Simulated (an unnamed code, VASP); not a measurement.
# Cross-check of SnTeS between VASP and the unnamed code

One calculation is typed for both programs; each brings its own data sets. How far apart do they land? Of the first pair: The structure shown is the start of the unnamed-code relaxation below; VASP solves that cell, so the two are compared at the walk's first step.

Main program and level: unnamed code; plane waves, with VASP 6.6.1 beside it; PBE.

## 1. Set-up

The cell holds 3 atoms: 1 Sn, 1 S and 1 Te. Cell: a = 3.800 Å, b = 3.800 Å, c = 30.000 Å, α = 90.0°, β = 90.0°, γ = 120.0°. Vacuum lies along c. The height across the vacuum is the one that the program set for its solve, not the one typed.

## 2. The unnamed code: relaxation, PBE

The unnamed code runs on its PAW soft_1 files.

The two programs are compared at the cell with which this relaxation starts, whose forces are those of its first step.

Contents of input.yaml:

```yaml
crystal:
  lattice:
    - [3.8, 0.0, 0.0]
    - [-1.9, 3.2909, 0.0]
    - [0.0, 0.0, 20.0]
  atoms:
    - { symbol: Sn, position: [0.0, 0.0, 0.5] }
    - { symbol: S, position: [0.333333, 0.666667, 0.575] }
    - { symbol: Te, position: [0.666667, 0.333333, 0.42] }
  periodic: [true, true, false]
kpoints:
  mp_grid: { grid: [6, 6, 1] }
hamiltonian:
  xc: pbe
  pseudopotentials: { kind: paw, paw: { folder: soft_1 } }
scf:
  occupations: { method: gaussian, width: 0.1 }
output:
  forces: true
  stress: true
  eigenvalues: true
relax:
  adjacent_minimum: "off"
  f_tol: 0.05
  max_steps: 80
  cell: { stress_2d_tol: 0.02 }
```

Command:

```console
$ dft run input.yaml --threads 8 --pin off --max-ram 16384MiB --backend cpu --events-out ev --progress --plain --runs-dir out
```

Numbers of over 12 decimals in the logs are rounded to 6 here.

Output:

```text
Warning: crystal.periodic: the lattice vector that does not repeat stood 0.000° off the slab's normal, 20.000 Å along it as the deck builds it. The run solves the slab on a vector along the normal, 30.000 Å long, with every atom where it was (on the deck's vector they left 16.90 Å outside them, and the widest stretch free of ions among them is 1.60 Å). A fractional position that the run reports is one of the run's ce [...]
Warning: the atoms were moved onto the symmetric positions of the space group found under crystal.symmetry.tolerance 1.0e-5 (fractional; no operation is sought that the atoms, as they stand in a round, miss by more than twice it, and no atom is moved by as much as it), and the run uses the moved positions. Before a round's move an operation carried an atom to 3.80e-6 Å from where it should land, the largest such dist [...]
The last accepted step is kept in <dir> (removed where the run ends without a failure and the disk answers)
[...]
SCF iter   5: F=—  HF=-13906.847794 eV  |F-HF|=—  |Δ(HF+E_count)|=   1.97e-6  Δρ=9.99e-6  dr2=8.92e-7  ethr=8.33e-10  ⟨swp⟩=14.1  Hψ=1121  notcnv=0
SCF iter   6: F=-13906.847794 eV  HF=-13906.847794 eV  |F-HF|=1.24e-7  |Δ(HF+E_count)|=   6.08e-8  Δρ=2.72e-6  dr2=1.79e-8  ethr=8.33e-10  ⟨swp⟩=4.9  Hψ=709  notcnv=0
SCF 4 converged in 6 iterations: F = -13906.847794 eV  dr2 = 1.79e-8
relax step   4: F+E_penalty+E_count = -13906.84779428 eV  Δ(F+E_penalty+E_count) = -3.651e-3 eV  max|allowed force component| = 1.074e-1 eV/Å  Δτ_max = 0.0365 Å  P = -0.073 N/m  Ω = 395.633 Å³  energy of the carried Pulay correction = -4.978e-4 eV  fix = [c, alpha, beta]  reactions: c -0.000 N/m  (6 SCF iters, dr2 threshold 3.00e-7 eV, accepted)
[...]
relax step   5: F+E_penalty+E_count = -13906.84904525 eV  Δ(F+E_penalty+E_count) = -1.251e-3 eV  max|allowed force component| = 6.964e-3 eV/Å  Δτ_max = 0.0134 Å  P = +0.022 N/m  Ω = 393.513 Å³  energy of the carried Pulay correction = -4.475e-4 eV  fix = [c, alpha, beta]  reactions: c +0.000 N/m  (5 SCF iters, dr2 threshold 3.00e-7 eV, accepted)
[...]
relax step   6: F+E_penalty+E_count = -13906.84904875 eV  Δ(F+E_penalty+E_count) = -3.504e-6 eV  max|allowed force component| = 1.459e-3 eV/Å  Δτ_max = 0.0005 Å  P = +0.006 N/m  Ω = 393.604 Å³  energy of the carried Pulay correction = -4.497e-4 eV  fix = [c, alpha, beta]  reactions: c +0.000 N/m  (5 SCF iters, dr2 threshold 6.77e-10 eV, accepted)
[...]
relax step   7: F+E_penalty+E_count = -13906.84947493 eV  Δ(F+E_penalty+E_count) = -4.262e-4 eV  max|allowed force component| = 1.401e-3 eV/Å  Δτ_max = 0.0000 Å  P = +0.005 N/m  Ω = 393.604 Å³  fix = [c, alpha, beta]  reactions: c +0.000 N/m  stress off target by 4.71e-3 N/m on what of the cell is left free  SCF on the basis re-selected at this cell (its energy is not comparable with the rows above)  (7 SCF iters)
basis re-selected at this cell: Δ(F+E_penalty+E_count) = -4.262e-4 eV, ΔP = -0.001 N/m vs the last step (what re-selecting the basis moved, of the pressure what is left beyond the Pulay correction that the steps carried, after the strain that the cell walked since its last selection, with what the two solves' SCF thresholds leave and, on support functions, any second-order correction that the steps lacked; it is no m [...]
SCF converged after 7 iterations
Free energy (F): -13906.849475 eV
Harris-Foulkes:  -13906.849475 eV  (|F-HF|=2.07e-9)
Internal energy: -13906.843545 eV  (E = F + TS)
E sigma→0 (E₀):  -13906.846510 eV
Entropy (-TS):   -0.005930 eV (-1.977 meV/atom)
Fermi energy:    -5.199987 eV
--- Per-component energies (eV) ---
  E_band       = -855.491765
  E_kinetic    = 443.613963
  E_local      = -55918.422395  (includes V_loc(G=0)·N_el)
  E_nonlocal   = 245.301965
  E_hartree    = 27683.723493
  E_xc         = -335.240935
  E_vxc        = -262.285616  (∫ρ·V_xc dr)
  E_paw        = -9650.583682  (= ΣΔE_a)
  E_vpaw       = -731.147189  (= ΣTr[D̂ρ^β])
  E_aug_tail   = 0.000387  (compensation charges beyond the density's cutoff)
  E_ewald      = 23624.763659
  E_smearing   = -0.005930  (= −TS)
  E_closure    = -0.000000  (closes the sum)
  Σ components = -13906.849475   (vs F -13906.849475, Δ=0.00e0)
--- Forces (eV/Å), atoms counted from 1 ---
  atom   1  Sn    -0.00000000     0.00000000     0.00132961
  atom   2  S      0.00000000    -0.00000000     0.00007125
  atom   3  Te     0.00000000     0.00000000    -0.00140074
  max |Σ_I F_I| component: 1.20e-7 eV/Å
--- 2D stress c σ (N/m, compression-positive) ---
        0.004708       0.000000      -0.000000
       -0.000000       0.004708       0.000000
       -0.000000       0.000000       0.000000
  P = ½ c Tr σ = 0.0047 N/m
--- Band table (eV; the first three rows and the last of 7) ---
  k-point 0: bands = ["-41.6365", "-41.6365", "-41.6182", "-41.6182", "-41.6127", "-27.0293", "-27.0293", "-27.0038", "-26.9919", "-26.9919", "-18.8309", "-16.8927", "-11.3527", "-7.1447", "-7.0851", "-7.0851", "-4.9816", "-4.9816", "-4.7618", "-2.2811", "-1.5662", "-1.5662"]
  k-point 1: bands = ["-41.6365", "-41.6350", "-41.6187", "-41.6184", "-41.6119", "-27.0371", "-27.0216", "-26.9994", "-26.9951", "-26.9911", "-18.5960", "-16.6648", "-11.4282", "-8.2601", "-7.4328", "-7.0649", "-6.5933", "-5.2683", "-4.0962", "-2.2235", "-1.0700", "-1.0036"]
  k-point 2: bands = ["-41.6365", "-41.6321", "-41.6197", "-41.6186", "-41.6103", "-27.0553", "-27.0122", "-27.0068", "-26.9832", "-26.9825", "-18.0188", "-16.1187", "-12.0931", "-9.5144", "-8.1131", "-8.0037", "-6.7165", "-5.7171", "-4.9134", "-1.9691", "-0.9101", "-0.5992"]
  k-point 6: bands = ["-41.6333", "-41.6329", "-41.6197", "-41.6196", "-41.6093", "-27.0434", "-27.0319", "-26.9922", "-26.9913", "-26.9786", "-17.4711", "-15.4998", "-12.9046", "-9.6255", "-9.1825", "-9.0853", "-7.0060", "-6.5726", "-4.5828", "-1.3952", "-0.7903", "-0.2218"]
--- Relaxed structure (6 steps of the walk, 6 accepted, 1 SCFs on fresh bases) ---
  F+E_penalty+E_count = -13906.84947493 eV   max|allowed force component| = 1.401e-3 eV/Å   (the final SCF, on the basis selected at the relaxed cell)
  cell:  # Å, volume = 393.6040 Å³
    - [3.892277, 0.0, 0]
    - [-1.946139, 3.370811, 0]
    - [0, 0, 30.0]
  atoms:
    - { symbol: Sn, position: [4.308082975672853e-18, 0, 0.337590] }
    - { symbol: S, position: [0.333333, 0.666667, 0.384896] }
    - { symbol: Te, position: [0.666667, 0.333333, 0.274181] }
```

Run time: 14 s. Hardware: 8 threads of Arm Neoverse N1, shared host; peak memory 0.8 GiB.

The column dr2 measures how far the density is from self-consistency, as an energy; F and HF (Harris–Foulkes) agree once it is small.

## 3. VASP: single point, PBE, start cell, pair 1

The same cell, functional, mesh and smearing now go to VASP, with its own data sets.

Lines of VASP's logs that name or quote its potential files are left out.

Contents of INCAR:

```
SYSTEM = SnTeS
PREC = Accurate
ENCUT = 400
EDIFF = 1E-06
NELM = 120
ISMEAR = 0
SIGMA = 0.1
LREAL = .FALSE.
ALGO = Normal
GGA = PE
NBANDS = 19
LORBIT = 11
LWAVE = .FALSE.
LCHARG = .FALSE.
ISIF = 2
LDIPOL = .TRUE.
IDIPOL = 3
DIPOL = 0.5 0.5 0.332
LVHAR = .TRUE.
LASPH = .TRUE.
GGA_COMPAT = .FALSE.
NELMDL = -8
KPAR = 2
```

Contents of POSCAR:

```
SnTeS
1.0
    3.8000020000      0.0000000000      0.0000000000
   -1.9000010000      3.2908980000      0.0000000000
    0.0000000000      0.0000000000     30.0000000000
Sn S Te
1 1 1
Direct
    0.0000000000      0.0000000000      0.3333333333
    0.3333333333      0.6666666667      0.3833333333
    0.6666666667      0.3333333333      0.2800000000
```

Contents of KPOINTS:

```
Automatic mesh
0
Gamma
6 6 1
0 0 0
```

Potentials, in the order of the species: Sn_d, S and Te (PBE family, release 64).

Command:

```console
$ mpirun -np 2 vasp_std
```

Output:

```text
[banner, memory and clock lines left out]
running    2 mpi-ranks, on    1 nodes
 distrk:  each k-point on    1 cores,    2 groups
 distr:  one band on    1 cores,    1 groups

 POSCAR found type information on POSCAR SnS Te
 POSCAR found :  3 types and       3 ions
 LDA part: xc-table for (Slater+PW92), standard interpolation
 POSCAR, INCAR and KPOINTS ok, starting setup
 FFT: planning ... GRIDC
 FFT: planning ... GRID_SOFT
 FFT: planning ... GRID
 WAVECAR not read
 entering main loop
       N       E                     dE             d eps       ncg     rms          rms(c)
DAV:   1     0.163857830424E+03    0.16386E+03   -0.93553E+03   322   0.834E+02
DAV:   2     0.726842757363E+01   -0.15659E+03   -0.15318E+03   350   0.210E+02
DAV:   3    -0.108077543473E+02   -0.18076E+02   -0.17974E+02   329   0.832E+01
DAV:   4    -0.115002227933E+02   -0.69247E+00   -0.69090E+00   395   0.189E+01
DAV:   5    -0.115076916219E+02   -0.74688E-02   -0.74681E-02   395   0.194E+00
DAV:   6    -0.115077988227E+02   -0.10720E-03   -0.10720E-03   412   0.202E-01
DAV:   7    -0.115078022353E+02   -0.34126E-05   -0.34124E-05   401   0.316E-02
DAV:   8    -0.115078023006E+02   -0.65308E-07   -0.65174E-07   361   0.448E-03    0.889E+00
DAV:   9    -0.110742507186E+02    0.43355E+00   -0.21223E+00   358   0.954E+00    0.570E+00
DAV:  10    -0.110703930715E+02    0.38576E-02   -0.63053E-01   319   0.453E+00    0.208E+00
DAV:  11    -0.110672403660E+02    0.31527E-02   -0.95726E-02   321   0.176E+00    0.594E-01
DAV:  12    -0.110638495002E+02    0.33909E-02   -0.90330E-03   401   0.766E-01    0.392E-01
DAV:  13    -0.110636893900E+02    0.16011E-03   -0.82449E-03   336   0.481E-01    0.204E-01
DAV:  14    -0.110635621213E+02    0.12727E-03   -0.21781E-03   342   0.342E-01    0.153E-01
[...]
DAV:  19    -0.110636906027E+02   -0.33542E-04   -0.24683E-06   255   0.707E-03    0.767E-03
DAV:  20    -0.110637446601E+02   -0.54057E-04   -0.60376E-06   238   0.107E-02    0.496E-03
DAV:  21    -0.110637539714E+02   -0.93114E-05   -0.66322E-07   293   0.381E-03    0.613E-03
DAV:  22    -0.110637600749E+02   -0.61035E-05   -0.79251E-08   282   0.137E-03    0.395E-03
DAV:  23    -0.110637681502E+02   -0.80753E-05   -0.24800E-07   260   0.170E-03    0.123E-03
DAV:  24    -0.110637706326E+02   -0.24823E-05   -0.48341E-08   302   0.102E-03    0.414E-04
DAV:  25    -0.110637731760E+02   -0.25434E-05   -0.43148E-08   260   0.731E-04    0.748E-04
DAV:  26    -0.110637737268E+02   -0.55084E-06   -0.32629E-09   254   0.298E-04
   1 F= -.11063774E+02 E0= -.11063549E+02  d E =-.448835E-03
```

Hardware: 2 MPI ranks of AMD EPYC 7R43 (Zen 3), shared host.

Parts of OUTCAR (step 3):

```text
ion  position               nearest neighbor table
   1  0.000  0.000  0.333-   2 2.66   2 2.66   2 2.66   3 2.72   3 2.72   3 2.72
   2  0.333  0.667  0.383-   1 2.66   1 2.66   1 2.66
   3  0.667  0.333  0.280-   1 2.72   1 2.72   1 2.72

  LATTYP: Found a hexagonal cell.
 ALAT       =     3.8000020000
 C/A-ratio  =     7.8947326870

 Subroutine GETGRP returns: Found  6 space group operations
 (whereof  6 operations were pure point group operations)

The static configuration has the point symmetry C_3v.

 Found      7 irreducible k-points:

   k-points           NKPTS =      7   k-points in BZ     NKDIM =      7   number of bands    NBANDS=     19

   dimension x,y,z NGX =    28 NGY =   28 NGZ =  196
   dimension x,y,z NGXF=    56 NGYF=   56 NGZF=  392

   ENCUT  =  400.0 eV  29.40 Ry    5.42 a.u.   6.20  6.20 48.92*2*pi/ulx,y,z

   NELECT =      26.0000    total number of electrons

 k-points in reciprocal lattice and weights: Automatic mesh
   0.00000000  0.00000000  0.00000000       0.028
   0.16666667  0.00000000  0.00000000       0.167
   0.33333333  0.00000000  0.00000000       0.167
   0.50000000  0.00000000  0.00000000       0.083
   0.16666667  0.16666667  0.00000000       0.167
   0.33333333  0.16666667  0.00000000       0.333
   0.33333333  0.33333333  0.00000000       0.056

 dipolmoment           0.000000      0.000000      0.084408 electrons x Angstroem

 average (electrostatic) potential at core
       1-110.3282       2 -94.0554       3 -97.1076

 E-fermi :  -3.0122

 k-point     1 :       0.0000    0.0000    0.0000
  band No.  band energies     occupation
    ...
      9      -4.6550      2.00000
     10      -4.2767      2.00000
     11      -4.2767      2.00000
     12      -3.1755      1.97906
     13      -3.1755      1.97906
     14      -1.6086      0.00000
     15      -0.0048      0.00000
     16       0.9027      0.00000
     17       0.9027      0.00000
     18       1.3667      0.00000
    ...

 k-point     2 :       0.1667    0.0000    0.0000
  band No.  band energies     occupation
    ...
      9      -5.8981      2.00000
     10      -4.8541      2.00000
     11      -4.7406      2.00000
     12      -4.4638      2.00000
     13      -3.3117      1.99998
     14      -1.1312      0.00000
     15       0.3545      0.00000
     16       1.5433      0.00000
     17       1.6039      0.00000
     18       2.1161      0.00000
    ...

 k-point     3 :       0.3333    0.0000    0.0000
  band No.  band energies     occupation
    ...
      9      -7.5593      2.00000
     10      -5.8626      2.00000
     11      -5.6682      2.00000
     12      -4.2350      2.00000
     13      -3.6296      2.00000
     14      -2.2379      0.00000
     15       0.6966      0.00000
     16       1.4041      0.00000
     17       2.2798      0.00000
     18       2.7212      0.00000
    ...

  Total        4.6496648      4.6496641      4.2318441     -0.0000000     -0.0000000      0.0000000
  in kB       19.8569586     19.8569553     18.0726043     -0.0000000     -0.0000000      0.0000000
  external PRESSURE =      19.2621727 kB  Pullay stress =       0.0000000 kB

  energy-cutoff  :      400.00
  volume of cell :      375.16
      direct lattice vectors                 reciprocal lattice vectors
     3.800002000  0.000000000  0.000000000     0.263157756  0.151934214  0.000000000
    -1.900001000  3.290898000  0.000000000     0.000000000  0.303868427  0.000000000
     0.000000000  0.000000000 30.000000000     0.000000000  0.000000000  0.033333333

 POSITION                                       TOTAL-FORCE (eV/Angst)
 -----------------------------------------------------------------------------------
      0.00000      0.00000     10.00000        -0.000000      0.000000      2.816545
     -0.00000      2.19393     11.50000         0.000000      0.000000     -0.081294
      1.90000      1.09697      8.40000        -0.000000     -0.000000     -2.735251
 -----------------------------------------------------------------------------------
    total drift:                                0.000000      0.000003      0.002177

  FREE ENERGIE OF THE ION-ELECTRON SYSTEM (eV)
  ---------------------------------------------------
  free  energy   TOTEN  =       -11.0637737268 eV

  energy  without entropy=      -11.0633248915  energy(sigma->0) =      -11.06354931

 vacuum level on the upper side and lower side of the slab         3.037         1.817

 total charge
# of ion       s       p       d       tot
------------------------------------------
    1        1.055   1.118  10.129  12.301
    2        1.366   2.299   0.000   3.665
    3        1.391   2.091   0.042   3.524
--------------------------------------------------
tot          3.812   5.507  10.171  19.490

[... 3 further parts left out ...]
```

The run ends at a pressure of 1.93 GPa, with forces up to 2.8 eV/Å.

## 4. Differences

Known differences besides the potentials themselves: the unnamed code cuts the interaction across the vacuum, VASP repeats the sheet with a dipole correction (LDIPOL); the data sets hold 36 valence electrons in the unnamed code (on its PAW soft_1 files) and 26 in VASP; the unnamed code takes its cutoff from its data sets, VASP runs at 400 eV. Total energies have different zeros and are not compared.

Forces (eV/Å; atoms numbered as in POSCAR):

```tsv
atom	unnamed code x, y, z	VASP x, y, z
Sn1	0.000, 0.000, 2.785	0.000, 0.000, 2.817
S2	0.000, 0.000, -0.078	0.000, 0.000, -0.081
Te3	0.000, 0.000, -2.708	0.000, 0.000, -2.735
```

The forces differ by 14 meV/Å r.m.s., which is 1.1 % of the r.m.s. force of 1.309 eV/Å (both taken over all components). Where the cell holds vacuum, a pressure given here is an average over it and none of the material.

## 5. The unnamed code: relaxation, PBE

This run makes the geometry at which the two programs are then compared.

The structure compared here is the end of the unnamed-code relaxation.

This is the run of step 2 again, met here at its other cell.

## 6. VASP: single point, PBE, relaxed cell, pair 2

The same cell, functional, mesh and smearing now go to VASP, with its own data sets.

INCAR is that of step 3.

Contents of POSCAR:

```
SnTeS
1.0
    3.8922774520      0.0000000000      0.0000000000
   -1.9461387260      3.3708111520      0.0000000000
    0.0000000000      0.0000000000     30.0000000000
Sn S Te
1 1 1
Direct
    0.0000000000      0.0000000000      0.3375899744
    0.3333333333      0.6666666667      0.3848959913
    0.6666666667      0.3333333333      0.2741807009
```

KPOINTS is that of step 3.

Command:

```console
$ mpirun -np 2 vasp_std
```

Output:

```text
[... set-up lines as in an earlier step ...]
 entering main loop
       N       E                     dE             d eps       ncg     rms          rms(c)
DAV:   1     0.157438479222E+03    0.15744E+03   -0.92227E+03   322   0.823E+02
DAV:   2     0.707468787370E+01   -0.15036E+03   -0.14334E+03   337   0.209E+02
DAV:   3    -0.114376127107E+02   -0.18512E+02   -0.18397E+02   364   0.794E+01
DAV:   4    -0.118694623149E+02   -0.43185E+00   -0.43146E+00   376   0.153E+01
[...]
DAV:  25    -0.115410053210E+02   -0.25215E-05   -0.26542E-08   257   0.548E-04    0.774E-04
DAV:  26    -0.115410068158E+02   -0.14949E-05   -0.21447E-08   274   0.520E-04    0.210E-04
DAV:  27    -0.115410073362E+02   -0.52035E-06   -0.36226E-09   251   0.257E-04
   1 F= -.11541007E+02 E0= -.11538043E+02  d E =-.592904E-02
```

Hardware: 2 MPI ranks of AMD EPYC 7R43 (Zen 3), shared host.

From OUTCAR (step 6):

```text
  Total       -0.0275657     -0.0275657     -0.0052425     -0.0000000      0.0000000      0.0000000
  in kB       -0.1122071     -0.1122071     -0.0213397     -0.0000000      0.0000000      0.0000000
  external PRESSURE =      -0.0819180 kB  Pullay stress =       0.0000000 kB

 POSITION                                       TOTAL-FORCE (eV/Angst)
 -----------------------------------------------------------------------------------
      0.00000      0.00000     10.12770         0.000000      0.000000      0.003439
     -0.00000      2.24721     11.54688         0.000000     -0.000000      0.003554
      1.94614      1.12360      8.22542        -0.000000      0.000000     -0.006994
 -----------------------------------------------------------------------------------
    total drift:                                0.000000     -0.000000     -0.001383

  FREE ENERGIE OF THE ION-ELECTRON SYSTEM (eV)
  ---------------------------------------------------
  free  energy   TOTEN  =       -11.5410073362 eV

  energy  without entropy=      -11.5350782976  energy(sigma->0) =      -11.53804282

[... 1 part as in an earlier step ...]

[... 2 further parts left out ...]
[key lines of the parts left out:]
E-fermi :  -2.8795
```

The run ends at a pressure of -0.01 GPa, with forces up to 0.0070 eV/Å.

(Part 1 of 2 ends here.)

[Lines on the potential files, build, host, timing and source positions are cut from VASP's logs without a mark.]

[Logs are printed without paths, hosts, clocks, repeated set-up lines and the standing remarks that a program may print on its own settings, such as how far it seeks lower states.]

[Hosts, paths, dates, database ids (printed as entryN), source tags and the programs' standing remarks are cut or masked in the printed files.]

[VASP runs that did not converge can be left out without a line of their own.]
